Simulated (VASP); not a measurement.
```
Se
1.0
    2.23850    -3.87719     0.00000
    2.23850     3.87719     0.00000
    0.00000     0.00000     5.05407
Se
3
Direct
  0.00000   0.22159   0.66667
  0.77841   0.77841   0.00000
  0.22159   0.00000   0.33333
```

Level of theory: PBE GGA with spin-orbit coupling, VASP's PBE PAW potentials (set 64) (plane waves; VASP). Run with 400 eV cut-off, 5×5×4 Γ-centred mesh, Gaussian smearing of 0.050 eV, potentials Se.

Problem. The job: Se (trig), 3 atoms, PBE+SOC, static run, 400 eV, 5×5×4 Γ-centred mesh, then bands along nine high-symmetry lines of 5 k-points each. Roughly how much core time does it take on a busy server core?

Solution. About 3 core-minutes (one run on a shared machine, a rough figure). It had 23 irreducible k-points on the mesh besides those on the lines, 26 bands, up to 3224 plane-wave coefficients per band (both spinor components) and 13 electronic steps.

The compound is Se in the trig structure. It was relaxed first, which changed the volume by +7 %.
